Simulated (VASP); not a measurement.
A convergence study with VASP on Mg2Sn (antifluorite): one setting is varied, all else stays as given below, so the limit is that of these other settings. The cell's lengths are 1 % over those of the tabulated start and one atom is moved, so it is off equilibrium.

```
Mg2Sn
1.0
    0.00000     3.41380     3.41380
    3.41380     0.00000     3.41380
    3.41380     3.41380     0.00000
Mg Sn
2 1
Direct
  0.25000   0.25000   0.25000
  0.75000   0.75000   0.75000
  0.99112   0.00888   0.00888
```

Level of theory: PBE GGA, VASP's PBE PAW potentials (set 64) (plane waves; VASP 6.6.1). The tightest run used: 1000 eV cut-off, 6×6×6 Γ-centred mesh, Gaussian smearing of 0.050 eV, potentials Mg Sn_d.

**Question.** The settings run are ENCUT = 150; ENCUT = 200; ENCUT = 250; ENCUT = 300; ENCUT = 350; ENCUT = 400; ENCUT = 450; ENCUT = 500; ENCUT = 550; ENCUT = 600; ENCUT = 650; ENCUT = 700; ENCUT = 750; ENCUT = 800; ENCUT = 850; ENCUT = 1000. From which on does the energy per atom stay within 0.005 eV/atom of the tightest run?

**Answer.** From ENCUT = 250 on: it is off by 0.0001 there and by no more than 0.005 in any finer run, while ENCUT = 200 is off by 0.0399.
```
setting       E (eV/atom)  pressure (GPa)  plane waves  difference judged (eV/atom)
------------  -----------  --------------  -----------  ---------------------------
ENCUT = 150       -1.1726          -82.49          342                       1.2937
ENCUT = 200       -2.4264           -6.84          531                       0.0399
ENCUT = 250       -2.4663           -0.41          725                       0.0001
ENCUT = 300       -2.4664           -0.46          960                       0.0001
ENCUT = 350       -2.4659           -0.45         1243                       0.0004
ENCUT = 400       -2.4662           -0.32         1464                       0.0001
ENCUT = 450       -2.4663           -0.30         1759                       0.0000
ENCUT = 500       -2.4662           -0.32         2044                       0.0001
ENCUT = 550       -2.4662           -0.31         2357                       0.0001
ENCUT = 600       -2.4663           -0.30         2685                       0.0000
ENCUT = 650       -2.4663           -0.30         3024                       0.0000
ENCUT = 700       -2.4663           -0.30         3383                       0.0000
ENCUT = 750       -2.4663           -0.30         3730                       0.0000
ENCUT = 800       -2.4663           -0.30         4105                       0.0000
ENCUT = 850       -2.4663           -0.30         4500                       0.0000
ENCUT = 1000      -2.4663           -0.30         5769                       0.0000
```

Left out are rungs that failed or repeat a setting and relaxations that didn't move; long series are thinned to 24 rows.

The compound is Mg2Sn in the antifluorite structure. The cell was not relaxed at this level, it is distorted from the ideal structure.
